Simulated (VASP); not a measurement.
Method: revPBE GGA, VASP's PBE PAW potentials (set 64) (plane waves; VASP).

The input files of a VASP run:

INCAR:
```
ALGO=Normal
EDIFF=1E-6
EDIFFG=-0.01
ENCUT=520
GGA=RE
IBRION=2
ISIF=3
ISMEAR=0
LASPH=T
LCHARG=F
LMAXMIX=4
LREAL=F
LWAVE=F
NELM=100
NSW=60
PREC=Accurate
SIGMA=0.05
SYSTEM=YN
```

**POSCAR**
```
YN
1
    0.0000000000     2.4400000000     2.4400000000
    2.4400000000     0.0000000000     2.4400000000
    2.4400000000     2.4400000000     0.0000000000
Y N
1 1
Direct
  0.0000000000   0.0000000000   0.0000000000
  0.5000000000   0.5000000000   0.5000000000
```

### KPOINTS
```
Automatic mesh
0
Gamma
8 8 8
0 0 0
```

POTCAR, in this order: Y_sv N (PBE.64 set). Program: vasp_std.

Output of the run:

**OSZICAR**
```
       N       E                     dE             d eps       ncg     rms          rms(c)
DAV:   1     0.587264597883E+02    0.58726E+02   -0.88878E+03   704   0.135E+03
DAV:   2    -0.176666082472E+02   -0.76393E+02   -0.69605E+02   880   0.260E+02
DAV:   3    -0.210489178031E+02   -0.33823E+01   -0.33594E+01   900   0.490E+01
DAV:   4    -0.211663259039E+02   -0.11741E+00   -0.11738E+00   884   0.905E+00
DAV:   5    -0.211688093208E+02   -0.24834E-02   -0.24833E-02   912   0.107E+00    0.316E+01
DAV:   6    -0.176567983639E+02    0.35120E+01   -0.17602E+01   820   0.307E+01    0.323E+01
DAV:   7    -0.175271630320E+02    0.12964E+00   -0.12895E+00   864   0.863E+00    0.240E+01
DAV:   8    -0.175285520140E+02   -0.13890E-02   -0.27139E-01   832   0.506E+00    0.887E+00
DAV:   9    -0.175156799605E+02    0.12872E-01   -0.50468E-02   872   0.188E+00    0.738E-01
DAV:  10    -0.175158623689E+02   -0.18241E-03   -0.79304E-04   832   0.296E-01    0.616E-01
DAV:  11    -0.175161212523E+02   -0.25888E-03   -0.89189E-04   808   0.337E-01    0.103E-01
DAV:  12    -0.175161149561E+02    0.62962E-05   -0.88410E-05   816   0.867E-02    0.132E-01
DAV:  13    -0.175161140715E+02    0.88463E-06   -0.34760E-06   836   0.190E-02
   1 F= -.17516114E+02 E0= -.17516112E+02  d E =-.175161E+02
       N       E                     dE             d eps       ncg     rms          rms(c)
DAV:   1    -0.178647305377E+02   -0.34862E+00   -0.77338E+00   940   0.237E+01    0.595E+00
DAV:   2    -0.175608508987E+02    0.30388E+00   -0.68404E-01   868   0.719E+00    0.260E+00
DAV:   3    -0.174970571842E+02    0.63794E-01   -0.42813E-01  1068   0.410E+00    0.288E+00
DAV:   4    -0.175010376030E+02   -0.39804E-02   -0.23204E-02   920   0.114E+00    0.193E+00
DAV:   5    -0.175133005553E+02   -0.12263E-01   -0.14030E-02  1144   0.747E-01    0.204E-01
DAV:   6    -0.175137641787E+02   -0.46362E-03   -0.27119E-03  1064   0.352E-01    0.153E-01
DAV:   7    -0.175138502247E+02   -0.86046E-04   -0.19053E-04   844   0.151E-01    0.890E-03
DAV:   8    -0.175138505580E+02   -0.33329E-06   -0.89126E-06   996   0.217E-02
   2 F= -.17513851E+02 E0= -.17513851E+02  d E =0.226351E-02
       N       E                     dE             d eps       ncg     rms          rms(c)
DAV:   1    -0.176255158561E+02   -0.11167E+00   -0.21431E+00   968   0.125E+01    0.316E+00
DAV:   2    -0.175430940331E+02    0.82422E-01   -0.16149E-01   828   0.346E+00    0.125E+00
DAV:   3    -0.175255383062E+02    0.17556E-01   -0.91715E-02  1072   0.204E+00    0.139E+00
DAV:   4    -0.175261976731E+02   -0.65937E-03   -0.68879E-03   960   0.613E-01    0.933E-01
DAV:   5    -0.175290589473E+02   -0.28613E-02   -0.39817E-03  1128   0.337E-01    0.876E-02
DAV:   6    -0.175291198727E+02   -0.60925E-04   -0.35732E-04  1036   0.146E-01    0.942E-02
DAV:   7    -0.175291984407E+02   -0.78568E-04   -0.79007E-05  1092   0.781E-02    0.443E-03
DAV:   8    -0.175291977892E+02    0.65150E-06   -0.30896E-06   696   0.137E-02
   3 F= -.17529198E+02 E0= -.17529198E+02  d E =-.130837E-01
```

File OUTCAR:
```
------------------------ aborting loop because EDIFF is reached ----------------------------------------
  FORCE on cell =-STRESS in cart. coord.  units (eV):
  Direction    XX          YY          ZZ          XY          YZ          ZX
  --------------------------------------------------------------------------------------
  Total       -0.0022840     -0.0022840     -0.0022840      0.0000000     -0.0000000      0.0000000
  in kB       -0.1222053     -0.1222053     -0.1222053      0.0000000     -0.0000000      0.0000000
  external PRESSURE =      -0.1222053 kB  Pullay stress =       0.0000000 kB
  volume of cell :       29.94
      direct lattice vectors                 reciprocal lattice vectors
     0.000000000  2.464671683  2.464671683    -0.202866777  0.202866777  0.202866777
     2.464671683  0.000000000  2.464671683     0.202866777 -0.202866777  0.202866777
     2.464671683  2.464671683 -0.000000000     0.202866777  0.202866777 -0.202866777
 POSITION                                       TOTAL-FORCE (eV/Angst)
 -----------------------------------------------------------------------------------
      0.00000      0.00000      0.00000        -0.000000      0.000000     -0.000000
      2.46467      2.46467      2.46467         0.000000     -0.000000      0.000000
 -----------------------------------------------------------------------------------
    total drift:                                0.000000      0.000000      0.000000
  FREE ENERGIE OF THE ION-ELECTRON SYSTEM (eV)
  ---------------------------------------------------
  free  energy   TOTEN  =       -17.5291977892 eV

  energy  without entropy=      -17.5291974441  energy(sigma->0) =      -17.52919762

 reached required accuracy - stopping structural energy minimisation
```
(Selected blocks of OUTCAR.)

**CONTCAR**
```
YN
   1.00000000000000
     0.0000000000000000    2.4646716826225776    2.4646716826225776
     2.4646716826225776    0.0000000000000000    2.4646716826225776
     2.4646716826225776    2.4646716826225776   -0.0000000000000000
  Y               N
     1     1
Direct
     0.0000000000000000    0.0000000000000000    0.0000000000000000
     0.5000000000000000    0.5000000000000000    0.5000000000000000
```

Energy and stress use the plane-wave basis of the starting cell.

The compound is YN in the rock salt structure. This run relaxes it. Symmetry was kept, so distortions that lower it aren't found.
